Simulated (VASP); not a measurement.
Output of a VASP run:

### OSZICAR
```
       N       E                     dE             d eps       ncg     rms          rms(c)
DAV:   1    -0.640653116613E+01   -0.64065E+01   -0.13047E+03   186   0.312E+02
DAV:   2    -0.138822144503E+02   -0.74757E+01   -0.74757E+01   228   0.559E+01
DAV:   3    -0.140825430487E+02   -0.20033E+00   -0.20033E+00   264   0.924E+00
DAV:   4    -0.140830120768E+02   -0.46903E-03   -0.46903E-03   240   0.418E-01
DAV:   5    -0.140830133565E+02   -0.12798E-05   -0.12798E-05   270   0.113E-02    0.632E+00
DAV:   6    -0.132827848424E+02    0.80023E+00   -0.45070E-01   186   0.380E+00    0.344E+00
DAV:   7    -0.129247506408E+02    0.35803E+00   -0.86138E-01   186   0.547E+00    0.395E-01
DAV:   8    -0.129383323089E+02   -0.13582E-01   -0.14608E-02   192   0.683E-01    0.184E-01
DAV:   9    -0.129375224125E+02    0.80990E-03   -0.20168E-03   210   0.293E-01    0.269E-02
DAV:  10    -0.129375430344E+02   -0.20622E-04   -0.89836E-05   198   0.765E-02    0.119E-02
DAV:  11    -0.129375517761E+02   -0.87418E-05   -0.90348E-06   216   0.193E-02    0.649E-04
DAV:  12    -0.129375492850E+02    0.24911E-05   -0.22586E-07   288   0.472E-03    0.338E-04
DAV:  13    -0.129375490561E+02    0.22893E-06   -0.32985E-08   186   0.166E-03
   1 F= -.12937549E+02 E0= -.12937549E+02  d E =-.148892E-35
```

**OUTCAR**
```
------------------------ aborting loop because EDIFF is reached ----------------------------------------
  FORCE on cell =-STRESS in cart. coord.  units (eV):
  Direction    XX          YY          ZZ          XY          YZ          ZX
  --------------------------------------------------------------------------------------
  Total       -0.6608141     -0.6608142      1.0927541      0.0000001      0.0000000      0.0000000
  in kB      -17.4536056    -17.4536079     28.8621263      0.0000027      0.0000000      0.0000000
  external PRESSURE =      -2.0150291 kB  Pullay stress =       0.0000000 kB
  volume of cell :       60.66
      direct lattice vectors                 reciprocal lattice vectors
     3.763327000  0.000000000  0.000000000     0.265722325  0.153414886  0.000000000
    -1.881664000  3.259137000  0.000000000     0.000000000  0.306829691  0.000000000
     0.000000000  0.000000000  4.945727000     0.000000000  0.000000000  0.202194743
 POSITION                                       TOTAL-FORCE (eV/Angst)
 -----------------------------------------------------------------------------------
     -0.00000      2.17276      0.87292         0.000000     -0.000000     -1.189566
      1.88167      1.08638      4.07281        -0.000000      0.000000      1.189566
      1.88167      1.08638      3.34578        -0.000000      0.000000     -1.189566
     -0.00000      2.17276      1.59994         0.000000     -0.000000      1.189566
 -----------------------------------------------------------------------------------
    total drift:                               -0.000088      0.000006     -0.000000
  FREE ENERGIE OF THE ION-ELECTRON SYSTEM (eV)
  ---------------------------------------------------
  free  energy   TOTEN  =       -12.9375490561 eV

  energy  without entropy=      -12.9375490561  energy(sigma->0) =      -12.93754906
```
(Selected blocks of OUTCAR.)

**POSCAR**
```
H2
1
    3.7633270000     0.0000000000     0.0000000000
   -1.8816640000     3.2591370000     0.0000000000
    0.0000000000     0.0000000000     4.9457270000
H
4
Direct
  0.3333330000   0.6666670000   0.1765000000
  0.6666670000   0.3333330000   0.8235000000
  0.6666670000   0.3333330000   0.6765000000
  0.3333330000   0.6666670000   0.3235000000
```

Question: Write an INCAR and KPOINTS that could have produced this output.

Answer: This is not unique; one that fits is the input of the run itself, PBEsol GGA, plane waves, VASP's PBE PAW potentials (set 64).

### INCAR
```
EDIFF = 1E-6
ALGO = Normal   # blocked Davidson
LASPH = T   # aspherical one-centre terms
PREC = Accurate
ENCUT = 300   # plane-wave cut-off (eV)
LCHARG = F
NELM = 100   # most electronic steps
ISMEAR = 0
LWAVE = F
GGA = PS
SIGMA = 0.01   # width (eV)
ISIF = 2   # forces and stress, cell fixed
LREAL = F   # projection in real space or not
SYSTEM = H2
```

### KPOINTS
```
Automatic mesh
0
Gamma
5 5 4
0 0 0
```

POTCAR, in this order: H (PBE.64 set). Program: vasp_std.

At this cut-off the stress carries a Pulay error, which pulls relaxed volumes low.

The structure comes from a computed database's H2 entry (P6_3/mmc); how it stands against other phases isn't given here. The cell was not relaxed at this level, and its volume differs by -5.9 % from the start's.
